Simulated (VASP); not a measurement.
# WSe2: structure and properties in VASP, part 6 of 12

What structure and properties does r2SCAN + rVV10 give WSe2, and how near are they to the measured ones? The start is a cell from a database of measured crystal structures.

VASP 6.6.1, plane waves and PAW; the level of theory is named at each step.

So far, gap on the k-mesh (eV): step 2 (relaxing cell and atoms (r2SCAN + rVV10)) 1.24; step 6 (density of states (r2SCAN + rVV10)) 1.17.

The database entry behind the starting cell differs from later determinations by our own check (a about 0.2 % long), so it need not match the best structure at ambient conditions.

## (7) Vibrations at Γ (r2SCAN + rVV10) (continued)

Level of this step: r2SCAN with rVV10; plane waves and PAW (W, Se) (VASP).

Parts of OUTCAR (step 7):

```text
   NELECT =      36.0000    total number of electrons

 E-fermi :   5.1196

 k-point     1 :       0.0000    0.0000    0.0000
  band No.  band energies     occupation
    ...
     14       3.2824      2.00000
     15       3.2824      2.00000
     16       3.6334      2.00000
     17       3.8311      2.00000
     18       4.8900      2.00000
     19       7.6810      0.00000
     20       7.6810      0.00000
     21       7.7243      0.00000
     22       7.7243      0.00000
     23       7.7878      0.00000
    ...

  Total       -0.1150822     -0.1150822     -0.4451969      0.0000000      0.0000000      0.0000000
  in kB       -1.4882341     -1.4882341     -5.7572538      0.0000000      0.0000000      0.0000000
  external PRESSURE =      -2.9112407 kB  Pullay stress =       0.0000000 kB

 POSITION                                       TOTAL-FORCE (eV/Angst)
 -----------------------------------------------------------------------------------
     -0.00000      1.90363      3.28981        -0.000000      0.000000     -0.000144
      1.64859      0.95181      9.86943        -0.000000      0.000000     -0.218756
     -0.00000      1.90363      8.18934         0.000000     -0.000000      0.251462
      1.64859      0.95181      1.62472        -0.000000     -0.000000     -0.000533
     -0.00000      1.90363     11.53452        -0.000000      0.000000     -0.027324
      1.64859      0.95181      4.95490         0.000000     -0.000000     -0.004706
 -----------------------------------------------------------------------------------
    total drift:                               -0.000000     -0.000000      0.000161

  FREE ENERGIE OF THE ION-ELECTRON SYSTEM (eV)
  ---------------------------------------------------
  free  energy   TOTEN  =      -163.0238564635 eV

  energy  without entropy=     -163.0238564635  energy(sigma->0) =     -163.02385646

 Eigenvectors and eigenvalues of the dynamical matrix
 ----------------------------------------------------

   1 f  =    9.315551 THz    58.531336 2PiTHz  310.733349 cm-1    38.526008 meV
             X         Y         Z           dx          dy          dz
     -0.000000  1.903629  3.289810     0.000000   -0.000000   -0.475528
      1.648591  0.951815  9.869429    -0.000000   -0.000000    0.475528
     -0.000000  1.903629  8.204342     0.000000    0.000000   -0.370050
      1.648591  0.951815  1.624723    -0.000000    0.000000    0.370050
     -0.000000  1.903629 11.534517     0.000000    0.000000   -0.370050
      1.648591  0.951815  4.954897    -0.000000    0.000000    0.370050

   2 f  =    9.244524 THz    58.085058 2PiTHz  308.364134 cm-1    38.232263 meV
             X         Y         Z           dx          dy          dz
     -0.000000  1.903629  3.289810    -0.000000    0.000000    0.480640
      1.648591  0.951815  9.869429    -0.000000   -0.000000    0.480640
     -0.000000  1.903629  8.204342     0.000000    0.000000   -0.366732
      1.648591  0.951815  1.624723     0.000000   -0.000000   -0.366732
     -0.000000  1.903629 11.534517     0.000000    0.000000   -0.366732
      1.648591  0.951815  4.954897     0.000000   -0.000000   -0.366732

   3 f  =    7.704444 THz    48.408450 2PiTHz  256.992595 cm-1    31.863007 meV
             X         Y         Z           dx          dy          dz
     -0.000000  1.903629  3.289810     0.000000   -0.000000    0.000000
      1.648591  0.951815  9.869429     0.000000    0.000000    0.000000
     -0.000000  1.903629  8.204342    -0.000000   -0.000000    0.500000
      1.648591  0.951815  1.624723    -0.000000    0.000000    0.500000
     -0.000000  1.903629 11.534517    -0.000000   -0.000000   -0.500000
      1.648591  0.951815  4.954897    -0.000000    0.000000   -0.500000

   4 f  =    7.590727 THz    47.693943 2PiTHz  253.199390 cm-1    31.392709 meV
             X         Y         Z           dx          dy          dz
     -0.000000  1.903629  3.289810     0.000000   -0.000000    0.000000
[...]
1.648591  0.951815  1.624723    -0.000003    0.367488   -0.000000
     -0.000000  1.903629 11.534517     0.000003   -0.367488    0.000000
      1.648591  0.951815  4.954897    -0.000003    0.367488    0.000000

   8 f  =    7.446310 THz    46.786543 2PiTHz  248.382153 cm-1    30.795448 meV
             X         Y         Z           dx          dy          dz
     -0.000000  1.903629  3.289810    -0.479484   -0.000004   -0.000000
      1.648591  0.951815  9.869429     0.479484    0.000004   -0.000000
     -0.000000  1.903629  8.204342    -0.367488   -0.000003   -0.000000
      1.648591  0.951815  1.624723     0.367488    0.000003    0.000000
     -0.000000  1.903629 11.534517    -0.367488   -0.000003    0.000000
      1.648591  0.951815  4.954897     0.367488    0.000003   -0.000000

   9 f  =    5.293069 THz    33.257332 2PiTHz  176.557768 cm-1    21.890363 meV
             X         Y         Z           dx          dy          dz
     -0.000000  1.903629  3.289810    -0.000000    0.000000    0.000000
      1.648591  0.951815  9.869429    -0.000000   -0.000000   -0.000000
     -0.000000  1.903629  8.204342    -0.000002    0.500000   -0.000000
      1.648591  0.951815  1.624723    -0.000002    0.500000    0.000000
     -0.000000  1.903629 11.534517     0.000002   -0.500000    0.000000
      1.648591  0.951815  4.954897     0.000002   -0.500000    0.000000

  10 f  =    5.293069 THz    33.257332 2PiTHz  176.557768 cm-1    21.890363 meV
             X         Y         Z           dx          dy          dz
     -0.000000  1.903629  3.289810    -0.000000   -0.000000   -0.000000
      1.648591  0.951815  9.869429    -0.000000   -0.000000    0.000000
     -0.000000  1.903629  8.204342    -0.500000   -0.000002   -0.000000
      1.648591  0.951815  1.624723    -0.500000   -0.000002    0.000000
     -0.000000  1.903629 11.534517     0.500000    0.000002   -0.000000
      1.648591  0.951815  4.954897     0.500000    0.000002   -0.000000

  11 f  =    5.247879 THz    32.973398 2PiTHz  175.050412 cm-1    21.703475 meV
             X         Y         Z           dx          dy          dz
     -0.000000  1.903629  3.289810    -0.000000   -0.000000   -0.000000
      1.648591  0.951815  9.869429     0.000000   -0.000000   -0.000000
     -0.000000  1.903629  8.204342    -0.000007    0.500000   -0.000000
      1.648591  0.951815  1.624723     0.000007   -0.500000   -0.000000
     -0.000000  1.903629 11.534517     0.000007   -0.500000    0.000000
      1.648591  0.951815  4.954897    -0.000007    0.500000   -0.000000

  12 f  =    5.247879 THz    32.973398 2PiTHz  175.050412 cm-1    21.703475 meV
             X         Y         Z           dx          dy          dz
     -0.000000  1.903629  3.289810    -0.000000    0.000000    0.000000
      1.648591  0.951815  9.869429    -0.000000   -0.000000    0.000000
     -0.000000  1.903629  8.204342    -0.500000   -0.000007   -0.000000
      1.648591  0.951815  1.624723     0.500000    0.000007    0.000000
     -0.000000  1.903629 11.534517     0.500000    0.000007   -0.000000
      1.648591  0.951815  4.954897    -0.500000   -0.000007    0.000000

  13 f  =    1.122200 THz     7.050990 2PiTHz   37.432560 cm-1     4.641044 meV
             X         Y         Z           dx          dy          dz
     -0.000000  1.903629  3.289810    -0.000000   -0.000000    0.523329
      1.648591  0.951815  9.869429     0.000000   -0.000000   -0.523329
     -0.000000  1.903629  8.204342     0.000000   -0.000000   -0.336249
      1.648591  0.951815  1.624723    -0.000000   -0.000000    0.336249
     -0.000000  1.903629 11.534517     0.000000   -0.000000   -0.336249
      1.648591  0.951815  4.954897    -0.000000   -0.000000    0.336249
    [... 42 further lines ...]
      1.648591  0.951815  1.624723     0.000000   -0.000000    0.339864
     -0.000000  1.903629 11.534517     0.000000   -0.000000    0.339864
      1.648591  0.951815  4.954897     0.000000   -0.000000    0.339864

 ELASTIC MODULI CONTR FROM IONIC RELAXATION (kBar)
 Direction    XX          YY          ZZ          XY          YZ          ZX
 --------------------------------------------------------------------------------
 XX        -397.4369   -259.9403   -881.0636      0.0000      0.0000     -0.0000
 YY        -259.9403   -397.4369   -881.0636     -0.0000      0.0000      0.0000
 ZZ        -881.0636   -881.0636  -2361.7284     -0.0000     -0.0000     -0.0000
 XY           0.0000     -0.0000     -0.0000    -68.7483     -0.0000      0.0000
 YZ           0.0000     -0.0000     -0.0000     -0.0000  -1178.9649      0.0000
 ZX          -0.0000      0.0000     -0.0000     -0.0000      0.0000  -1178.9691
 --------------------------------------------------------------------------------

[... 9 parts as in an earlier step ...]

[... 8 further parts left out ...]
```

The last energy, forces, stress and levels in OUTCAR belong to the last displaced cell, not to the cell of POSCAR.

This step gave:

```yaml
bands: 24
irreducible_k_points: 24
pressure_of_the_cell: 0.03754 GPa
largest_force_of_the_cell: 5.13e-5 eV/Å
```

Transverse limit, no LO-TO splitting. Modes at Γ, with each element's share of the kinetic energy:

| mode | frequency (cm⁻¹) | symmetry | W % | Se % |
| --- | --- | --- | --- | --- |
| 1 | 0.0 | acoustic | 54 | 46 |
| 2 | 0.0 | acoustic | 54 | 46 |
| 3 | 0.0 | acoustic | 54 | 46 |
| 4 | 21.4 | E2g | 54 | 46 |
| 5 | 21.4 | E2g | 54 | 46 |
| 6 | 37.4 | Bg | 55 | 45 |
| 7 | 175.1 | E2u | 0 | 100 |
| 8 | 175.1 | E2u | 0 | 100 |
| 9 | 176.6 | E1g | 0 | 100 |
| 10 | 176.6 | E1g | 0 | 100 |
| 11 | 248.4 | E2g | 46 | 54 |
| 12 | 248.4 | E2g | 46 | 54 |
| 13 | 248.4 | E1u | 46 | 54 |
| 14 | 248.4 | E1u | 46 | 54 |
| 15 | 253.2 | Bu | 0 | 100 |
| 16 | 257.0 | A1g | 0 | 100 |
| 17 | 308.4 | A2u | 46 | 54 |
| 18 | 310.7 | Bg | 45 | 55 |

Displacements in mode 5 (21.4 cm⁻¹), the largest set to 1:
```
W1   0.00  1.00  0.00
W2   0.00 -1.00  0.00
Se3  0.00 -1.00  0.00
Se4  0.00  1.00  0.00
Se5  0.00 -1.00  0.00
Se6  0.00  1.00  0.00
```

Displacements in mode 14 (248.4 cm⁻¹), the largest set to 1:
```
W1   0.00 -0.86  0.00
W2   0.00 -0.86  0.00
Se3  0.00  1.00  0.00
Se4  0.00  1.00  0.00
Se5  0.00  1.00  0.00
Se6  0.00  1.00  0.00
```

The three acoustic modes come out at zero, and all others are real. By the characters of their eigenvectors the optical modes sort into (cm⁻¹) Raman active: E2g 21, E1g 177, E2g 248, A1g 257; infrared active: E1u 248, A2u 308; silent: Bg 37, E2u 175, Bu 253, Bg 311. B labels carry no number here, since it depends on the setting of the axes. With a centre of inversion no mode is active in both.

## (8) Volume scan with r2SCAN + rVV10

An equation of state needs energies on both sides of the minimum, all on one mesh and cutoff.

INCAR

```
SYSTEM = WSe2
PREC = Accurate
ENCUT = 400
EDIFF = 1E-06
NELM = 100
ISMEAR = 0
SIGMA = 0.05
LREAL = .FALSE.
ALGO = Normal
METAGGA = R2SCAN
LUSE_VDW = .TRUE.
IVDW_NL = 2
BPARAM = 11.95
CPARAM = 0.0093
LASPH = .TRUE.
NBANDS = 24
LORBIT = 11
LWAVE = .FALSE.
LCHARG = .FALSE.
KPAR = 4
ISIF = 2
```

POSCAR

```
WSe2
1.0
    3.2298740977      0.0000000000      0.0000000000
   -1.6149370489      2.7971530197      0.0000000000
    0.0000000000      0.0000000000     12.8906079907
W Se
2 4
Direct
    0.3333333333      0.6666666667      0.2500000000
    0.6666666667      0.3333333333      0.7500000000
    0.3333333333      0.6666666667      0.6234663120
    0.6666666667      0.3333333333      0.1234663120
    0.3333333333      0.6666666667      0.8765336880
    0.6666666667      0.3333333333      0.3765336880
```

KPOINTS

```
Automatic mesh
0
Gamma
9 9 2
0 0 0
```

PAW data sets: W and Se (PBE family, release 64).

The run is started by

```console
> mpirun -np 4 vasp_std
```

Output:

```text
[... set-up lines as in an earlier step ...]
 entering main loop
       N       E                     dE             d eps       ncg     rms          rms(c)
Total rVV10 correction in eV:      0.6777160    50.8315464
Total rVV10 correction in eV:      0.6777160    50.8315464
Total rVV10 correction in eV:      0.6777160    50.8315464
Total rVV10 correction in eV:      0.6777160    50.8315464
DAV:   1     0.466568482532E+02    0.46657E+02   -0.14186E+04  1152   0.111E+03
DAV:   2    -0.155046116371E+03   -0.20170E+03   -0.19212E+03  1576   0.250E+02
DAV:   3    -0.167428039701E+03   -0.12382E+02   -0.12284E+02  1504   0.637E+01
DAV:   4    -0.167647706706E+03   -0.21967E+00   -0.21922E+00  1544   0.897E+00
DAV:   5    -0.167652285364E+03   -0.45787E-02   -0.45764E-02  1544   0.106E+00    0.327E+01
Total rVV10 correction in eV:      0.6811111    50.8315466
Total rVV10 correction in eV:      0.6811111    50.8315466
Total rVV10 correction in eV:      0.6811111    50.8315466
Total rVV10 correction in eV:      0.6811111    50.8315466
DAV:   6    -0.163039632544E+03    0.46127E+01   -0.74340E+00  1616   0.142E+01    0.150E+01
Total rVV10 correction in eV:      0.6840849    50.8315466
Total rVV10 correction in eV:      0.6840849    50.8315466
Total rVV10 correction in eV:      0.6840849    50.8315466
Total rVV10 correction in eV:      0.6840849    50.8315466
DAV:   7    -0.162935564949E+03    0.10407E+00   -0.37754E+00  1536   0.112E+01    0.878E+00
Total rVV10 correction in eV:      0.6916322    50.8315466
Total rVV10 correction in eV:      0.6916322    50.8315466
Total rVV10 correction in eV:      0.6916322    50.8315466
Total rVV10 correction in eV:      0.6916322    50.8315466
DAV:   8    -0.162794800400E+03    0.14076E+00   -0.54277E-01  1560   0.487E+00    0.972E-01
Total rVV10 correction in eV:      0.6943261    50.8315466
Total rVV10 correction in eV:      0.6943261    50.8315466
Total rVV10 correction in eV:      0.6943261    50.8315466
Total rVV10 correction in eV:      0.6943261    50.8315466
DAV:   9    -0.162792779756E+03    0.20206E-02   -0.62602E-02  1520   0.146E+00    0.864E-01
Total rVV10 correction in eV:      0.6975948    50.8315466
Total rVV10 correction in eV:      0.6975948    50.8315466
Total rVV10 correction in eV:      0.6975948    50.8315466
Total rVV10 correction in eV:      0.6975948    50.8315466
DAV:  10    -0.162794712334E+03   -0.19326E-02   -0.13510E-02  1408   0.685E-01    0.270E-01
Total rVV10 correction in eV:      0.6968681    50.8315466
Total rVV10 correction in eV:      0.6968681    50.8315466
Total rVV10 correction in eV:      0.6968681    50.8315466
Total rVV10 correction in eV:      0.6968681    50.8315466
DAV:  11    -0.162794528107E+03    0.18423E-03   -0.60027E-04  1488   0.157E-01    0.383E-01
Total rVV10 correction in eV:      0.6975164    50.8315466
Total rVV10 correction in eV:      0.6975164    50.8315466
Total rVV10 correction in eV:      0.6975164    50.8315466
Total rVV10 correction in eV:      0.6975164    50.8315466
DAV:  12    -0.162794585734E+03   -0.57627E-04   -0.22287E-04  1544   0.955E-02    0.671E-02
Total rVV10 correction in eV:      0.6974191    50.8315466
Total rVV10 correction in eV:      0.6974191    50.8315466
Total rVV10 correction in eV:      0.6974191    50.8315466
Total rVV10 correction in eV:      0.6974191    50.8315466
DAV:  13    -0.162794587765E+03   -0.20314E-05   -0.52519E-05  1552   0.455E-02    0.291E-02
Total rVV10 correction in eV:      0.6974431    50.8315466
Total rVV10 correction in eV:      0.6974431    50.8315466
Total rVV10 correction in eV:      0.6974431    50.8315466
Total rVV10 correction in eV:      0.6974431    50.8315466
DAV:  14    -0.162794588333E+03   -0.56749E-06   -0.38967E-06  1408   0.126E-02
Total rVV10 correction in eV:      0.6974375    50.8315466
Total rVV10 correction in eV:      0.6974375    50.8315466
Total rVV10 correction in eV:      0.6974375    50.8315466
Total rVV10 correction in eV:      0.6974375    50.8315466
Total rVV10 correction in eV:      0.6974541    50.8315466
Total rVV10 correction in eV:      0.6974541    50.8315466
Total rVV10 correction in eV:      0.6974541    50.8315466
Total rVV10 correction in eV:      0.6974541    50.8315466
   1 F= -.16279459E+03 E0= -.16279459E+03  d E =-.437769E-13
```

Run time: 97 s. Hardware: 4 MPI ranks of Intel Xeon 6975P-C (Granite Rapids), shared host; peak memory 1.6 GiB; 6.4 min of CPU time.

Parts of OUTCAR (step 8):

```text
   ENCUT  =  400.0 eV  29.40 Ry    5.42 a.u.   5.27  5.27 21.02*2*pi/ulx,y,z

   NELECT =      36.0000    total number of electrons

 E-fermi :   5.8398

 k-point     1 :       0.0000    0.0000    0.0000
  band No.  band energies     occupation
    ...
     14       3.8288      2.00000
     15       3.8288      2.00000
     16       4.3063      2.00000
     17       4.3327      2.00000
     18       5.6047      2.00000
     19       8.5448      0.00000
     20       8.5448      0.00000
     21       8.5885      0.00000
     22       8.5885      0.00000
     23       8.7272      0.00000
    ...

  Total        7.1503045      7.1503045      8.2812612     -0.0000000     -0.0000000      0.0000000
  in kB       98.3693721     98.3693721    113.9283599     -0.0000000     -0.0000000      0.0000000
  external PRESSURE =     103.5557014 kB  Pullay stress =       0.0000000 kB

 POSITION                                       TOTAL-FORCE (eV/Angst)
 -----------------------------------------------------------------------------------
     -0.00000      1.86477      3.22265         0.000000      0.000000      0.000000
      1.61494      0.93238      9.66796         0.000000      0.000000      0.000000
     -0.00000      1.86477      8.03686         0.000000      0.000000     -1.166085
      1.61494      0.93238      1.59156        -0.000000     -0.000000     -1.166085
     -0.00000      1.86477     11.29905         0.000000      0.000000      1.166085
      1.61494      0.93238      4.85375        -0.000000     -0.000000      1.166085
 -----------------------------------------------------------------------------------
    total drift:                               -0.000000      0.000000     -0.000000

  FREE ENERGIE OF THE ION-ELECTRON SYSTEM (eV)
  ---------------------------------------------------
  free  energy   TOTEN  =      -162.7945883329 eV

  energy  without entropy=     -162.7945883329  energy(sigma->0) =     -162.79458833

[... 3 parts as in an earlier step ...]

[... 13 further parts left out ...]
```

The scan keeps the cell's shape and the fractional positions fixed.

This step gave:

- free energy (TOTEN): -162.7946 eV
- Fermi energy: 5.840 eV
- pressure: 10.36 GPa
- conduction bottom at k: 0.2222, 0.1111, 0
- least direct gap at k: 0.3333, 0.3333, 0
- gap on the k-mesh: 1.223 eV

Force by atom:

| atom | x (eV/Å) | y (eV/Å) | z (eV/Å) | size |
| --- | --- | --- | --- | --- |
| W1 | 0.00 | 0.00 | 0.00 | 0.00 |
| W2 | 0.00 | 0.00 | 0.00 | 0.00 |
| Se3 | 0.00 | 0.00 | -1.17 | 1.17 |
| Se4 | 0.00 | 0.00 | -1.17 | 1.17 |
| Se5 | 0.00 | 0.00 | 1.17 | 1.17 |
| Se6 | 0.00 | 0.00 | 1.17 | 1.17 |

The pressure here is 10.36 GPa.

(Continued in part 7 of 12.)

[Lines on the potential files, build, host, timing and source positions are cut from VASP's logs without a mark.]

[Logs are printed without paths, hosts, clocks, repeated set-up lines and the standing remarks that a program may print on its own settings, such as how far it seeks lower states.]

[Hosts, paths, dates, database ids (printed as entryN), source tags and the programs' standing remarks are cut or masked in the printed files.]

[A measured line is paired with the nearest computed mode of its activity, which favours agreement.]

[In band tables of VASP the shares of atoms and orbitals are scaled to a sum of 1 inside the atoms' spheres.]
